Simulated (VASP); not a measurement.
# RhPb (P4/nmm) in VASP: single point with r2SCAN

Aim: the single point of RhPb with r2SCAN.

All numbers are computed with VASP 6.6.1; they aren't measurements. Logs are shortened: lines on timing, memory, paths and dates and some standing lists are left out, and cuts for length are marked.

## (1) The cell of the first run

It takes space group P4/nmm (No. 129, tetragonal). The conventional cell has a = 3.766 Å, b = 3.766 Å, c = 6.890 Å, α = 90.00°, β = 90.00°, γ = 90.00°. Within 3.6 Å of Pb (site symmetry 4mm) lie 4 Rh at 2.77 Å. Within 3.5 Å of Rh (site symmetry -4m2) lie 4 Rh at 2.66 Å and 4 Pb at 2.77 Å.

## (2) Single point, r2SCAN

Input file POSCAR:

```
RhPb
1.0
    3.7660397488      0.0000000000      0.0000000000
    0.0000000000      3.7660397488      0.0000000000
    0.0000000000      0.0000000000      6.8903010842
Pb Rh
2 2
Direct
    0.0000000000      0.5000000000      0.2945472000
    0.5000000000      0.0000000000      0.7054528000
    0.0000000000      0.0000000000      0.0000000000
    0.5000000000      0.5000000000      0.0000000000
```

Input file INCAR.step1:

```
SYSTEM = RhPb
PREC = Accurate
ENCUT = 550
ISMEAR = 0
SIGMA = 0.0317
LREAL = .FALSE.
LASPH = .TRUE.
NELM = 120
NBANDS = 37
GGA = PE
ALGO = Normal
EDIFF = 1E-5
LWAVE = .TRUE.
LCHARG = .FALSE.
GGA_COMPAT = .FALSE.
```

Input file INCAR.step2:

```
SYSTEM = RhPb
PREC = Accurate
ENCUT = 550
EDIFF = 1E-6
ISMEAR = 0
SIGMA = 0.0317
LREAL = .FALSE.
LASPH = .TRUE.
NELM = 120
ALGO = Normal
ISIF = 2
LWAVE = .FALSE.
LCHARG = .FALSE.
METAGGA = R2SCAN
LMIXTAU = .TRUE.
NBANDS = 37
ISTART = 1
GGA_COMPAT = .FALSE.
```

Input file KPOINTS:

```
Automatic mesh
0
G
  6 6 6
  0 0 0
```

Potentials or basis: VASP PAW PBE potentials, release 64 (Pb_d, Rh_pv).

The run is started by

```console
$ cat potpaw_PBE.64/Pb_d/POTCAR potpaw_PBE.64/Rh_pv/POTCAR > POTCAR
$ cp INCAR.step1 INCAR
$ mpirun -np 1 vasp_std > vasp.out
$ cp INCAR.step2 INCAR
$ mpirun -np 1 vasp_std > vasp.out
```

OUTCAR:

```text
SYSTEM = RhPb
   PREC = Accurate
   ENCUT = 550
   EDIFF = 1E-6
   ISMEAR = 0
   LREAL = .FALSE.
   LASPH = .TRUE.
   NELM = 120
   ISIF = 2
   METAGGA = R2SCAN
   ISTART = 1

 ion  position               nearest neighbor table
   1  0.000  0.500  0.295-   3 2.77   4 2.77   3 2.77   4 2.77   2 3.89   2 3.89   2 3.89   2 3.89

   2  0.500  0.000  0.705-   3 2.77   4 2.77   4 2.77   3 2.77   1 3.89   1 3.89   1 3.89   1 3.89

   3  0.000  0.000  0.000-   4 2.66   4 2.66   4 2.66   4 2.66   2 2.77   2 2.77   1 2.77   1 2.77

   4  0.500  0.500  0.000-   3 2.66   3 2.66   3 2.66   3 2.66   2 2.77   1 2.77   1 2.77   2 2.77

  LATTYP: Found a simple tetragonal cell.
 ALAT       =     3.7660397488
 C/A-ratio  =     1.8295879873

  Lattice vectors:

 A1 = (   3.7660397488,   0.0000000000,   0.0000000000)
 A2 = (   0.0000000000,   3.7660397488,   0.0000000000)
 A3 = (   0.0000000000,   0.0000000000,   6.8903010842)

Analysis of symmetry for initial positions (statically):
=====================================================================
 Subroutine PRICEL returns:
 Original cell was already a primitive cell.

 Routine SETGRP: Setting up the symmetry group for a
 simple tetragonal supercell.

 Subroutine GETGRP returns: Found 16 space group operations
 (whereof  8 operations were pure point group operations)
 out of a pool of 16 trial point group operations.

The static configuration has the point symmetry D_2d.
 The point group associated with its full space group is D_4h.

Analysis of symmetry for dynamics (positions and initial velocities):
=====================================================================
 Subroutine PRICEL returns:
 Original cell was already a primitive cell.

 Routine SETGRP: Setting up the symmetry group for a
 simple tetragonal supercell.

 Subroutine GETGRP returns: Found 16 space group operations
 (whereof  8 operations were pure point group operations)
 out of a pool of 16 trial point group operations.

The dynamic configuration has the point symmetry D_2d.
 The point group associated with its full space group is D_4h.

 Subroutine INISYM returns: Found 16 space group operations
 (whereof  8 operations are pure point group operations),
 and found     1 'primitive' translations
[... 86 lines left out ...]
   ions per type =               2   2
   NGX,Y,Z   is equivalent  to a cutoff of  13.24, 13.24, 13.03 a.u.
   NGXF,Y,Z  is equivalent  to a cutoff of  26.49, 26.49, 26.06 a.u.
 SYSTEM =  RhPb
   PREC   = accura    normal or accurate (medium, high low for compatibility)
   ISTART =      1    job   : 0-new  1-cont  2-samecut
   ICHARG =      0    charge: 1-file 2-atom 10-const
   ISPIN  =      1    spin polarized calculation?
   LNONCOLLINEAR =      F non collinear calculations
   LSORBIT =      F    spin-orbit coupling
   LASPH  =      T    aspherical Exc in radial PAW
   ENCUT  =  550.0 eV  40.42 Ry    6.36 a.u.   7.20  7.20 13.18*2*pi/ulx,y,z
   NELM   =    120;   NELMIN=  2; NELMDL=  0     # of ELM steps
   EDIFF  = 0.1E-05   stopping-criterion for ELM
   LREAL  =      F    real-space projection
[... 7 lines left out ...]
   TEBEG  =    0.0;   TEEND  =   0.0 temperature during run
   PSTRESS=    0.0 pullay stress
   NELECT =      58.0000    total number of electrons
   NUPDOWN=      -1.0000    fix difference up-down
   EMIN   =  10.00;   EMAX   =-10.00  energy-range for DOS
   EFERMI =   0.00;   METHOD = LEGACY
   ISMEAR =     0;   SIGMA  =   0.03  broadening in eV -4-tet -1-fermi 0-gaus
   EFERMI_NEDOS =   21; number of points for ismear=-14 and -15
   IALGO  =     38    algorithm
   IMIX   =      4    mixing-type and parameters
     AMIX     =   0.40;   BMIX     =  1.00
     AMIX_MAG =   1.60;   BMIX_MAG =  1.00
  volume/ion in A,a.u.               =      24.43       164.87
  Fermi-wavevector in a.u.,A,eV,Ry     =   1.375777  2.599842 25.752609  1.892763
  Thomas-Fermi vector in A             =   2.501082
   LORBIT       =      0    0 simple, 1 ext, 2 COOP (PROOUT), +10 PAW based schemes
   METAGGA = R2SCAN    functional components
   LHFCALC =     F    Hartree Fock is set to
   AEXX    =    0.0000 exact exchange contribution
   IVDW    =     0    specifies the selected vdW correction
   LEPSILON=     F    determine dielectric tensor
   LRPA    =     F    only Hartree local field effects (RPA)
 non-spin polarized calculation
 Gauss-broadening in eV      SIGMA  =   0.03
  energy-cutoff  :      550.00
  volume of cell :       97.73
 maximum number of plane-waves:      2908
 NGX is ok and might be reduce to    30
   NGX = 15   NGY = 15   NGZ = 27

 number of electron      57.9999998 magnetization

 Free energy of the ion-electron system (eV)
  ---------------------------------------------------
  ext. energy  EPLUGINS =         0.00000000
  ---------------------------------------------------
  free energy    TOTEN  =      -160.29704220 eV

  energy without entropy =     -160.29450341  energy(sigma->0) =     -160.29577280

 E-fermi :   6.8385     XC(G=0): -11.3989

 val. band max:        6.8331031859   @ k =   0.1667   0.1667   0.5000
 cond. band min:       6.8507405325   @ k =   0.5000   0.3333   0.1667
 fundamental gap:      0.0176373466
 Fermi energy:         6.8385366913

 k-point     1 :       0.0000    0.0000    0.0000
  band No.  band energies     occupation
      1     -40.5699      2.00000
      2     -40.5699      2.00000
      3     -40.2704      2.00000
      4     -40.1694      2.00000
      5     -40.1529      2.00000
      6     -40.1529      2.00000
[... 949 lines left out ...]
     36      12.8576      0.00000
     37      16.2640      0.00000

 [... further k-points ...]

------------------------ aborting loop because EDIFF is reached ----------------------------------------

  FORCE on cell =-STRESS in cart. coord.  units (eV):
  Direction    XX          YY          ZZ          XY          YZ          ZX
  --------------------------------------------------------------------------------------
  -------------------------------------------------------------------------------------
  Total        0.2035572      0.2035572      0.2494587      0.0000000      0.0000000      0.0000000
  in kB        3.3372527      3.3372527      4.0897919      0.0000000      0.0000000      0.0000000
  external PRESSURE =       3.5880991 kB  Pullay stress =       0.0000000 kB

 VOLUME and BASIS-vectors are now :
 -----------------------------------------------------------------------------
  energy-cutoff  :      550.00
  volume of cell :       97.73
      direct lattice vectors                 reciprocal lattice vectors
     3.766039749  0.000000000  0.000000000     0.265530920  0.000000000  0.000000000
     0.000000000  3.766039749  0.000000000     0.000000000  0.265530920  0.000000000
     0.000000000  0.000000000  6.890301084     0.000000000  0.000000000  0.145131539

 POSITION                                       TOTAL-FORCE (eV/Angst)
 -----------------------------------------------------------------------------------
      0.00000      1.88302      2.02952        -0.000000      0.000000      0.063581
      1.88302      0.00000      4.86078         0.000000      0.000000     -0.063581
      0.00000      0.00000      0.00000         0.000000     -0.000000      0.000000
      1.88302      1.88302      0.00000         0.000000      0.000000      0.000000
 -----------------------------------------------------------------------------------
    total drift:                                0.000000      0.000000      0.000000

  FREE ENERGIE OF THE ION-ELECTRON SYSTEM (eV)
  ---------------------------------------------------
  free  energy   TOTEN  =      -160.2970421959 eV

  energy  without entropy=     -160.2945034098  energy(sigma->0) =     -160.29577280
```

OSZICAR.step1:

```text
N       E                     dE             d eps       ncg     rms          rms(c)
DAV:   1     0.768191980823E+03    0.76819E+03   -0.32708E+04  3104   0.197E+03
DAV:   2     0.424851333060E+02   -0.72571E+03   -0.70510E+03  3048   0.561E+02
DAV:   3    -0.187276618918E+02   -0.61213E+02   -0.58356E+02  3366   0.186E+02
DAV:   4    -0.215422380502E+02   -0.28146E+01   -0.27831E+01  3371   0.393E+01
DAV:   5    -0.216806560556E+02   -0.13842E+00   -0.13839E+00  4072   0.918E+00    0.857E+00
DAV:   6    -0.210726064811E+02    0.60805E+00   -0.20882E+00  4070   0.811E+00    0.535E+00
DAV:   7    -0.210404718491E+02    0.32135E-01   -0.18248E+00  3318   0.717E+00    0.265E+00
DAV:   8    -0.209137898666E+02    0.12668E+00   -0.42829E-01  3624   0.345E+00    0.511E-01
DAV:   9    -0.209139478285E+02   -0.15796E-03   -0.24502E-02  3758   0.924E-01    0.181E-01
DAV:  10    -0.209140198964E+02   -0.72068E-04   -0.24423E-03  4286   0.317E-01    0.550E-02
DAV:  11    -0.209140558372E+02   -0.35941E-04   -0.14392E-04  2972   0.734E-02    0.169E-02
DAV:  12    -0.209140691348E+02   -0.13298E-04   -0.20816E-05  2625   0.297E-02    0.597E-03
DAV:  13    -0.209140693180E+02   -0.18318E-06   -0.32938E-06  1850   0.163E-02
   1 F= -.20914069E+02 E0= -.20912693E+02  d E =-.275308E-02
```

It took 7.8 min on 1 thread of Intel Xeon Platinum 8259CL at 2.50GHz (Skylake/Cascade Lake), shared host; peak memory 0.31 GiB.

What came out:

| Property | Result |
| --- | --- |
| Free energy | -160.2970 eV |
| Pressure | 0.4 GPa |
| Largest force | 0.064 eV/Å |
| Band gap on the k mesh | zero (bands 29 and 30 overlap by 2.92 eV) |

Forces on the atoms (eV/Å):
```
Pb   0.000  0.000  0.064
Pb   0.000  0.000 -0.064
Rh   0.000  0.000  0.000
Rh   0.000  0.000  0.000
```

Stress tensor (GPa, compression positive):
```
0.33 0.00 0.00
0.00 0.33 0.00
0.00 0.00 0.41
```

Caveat: the PAW data sets were made with another functional, which shifts forces and pressure a little; spin-orbit coupling is left out, which moves the levels of the heavy elements.
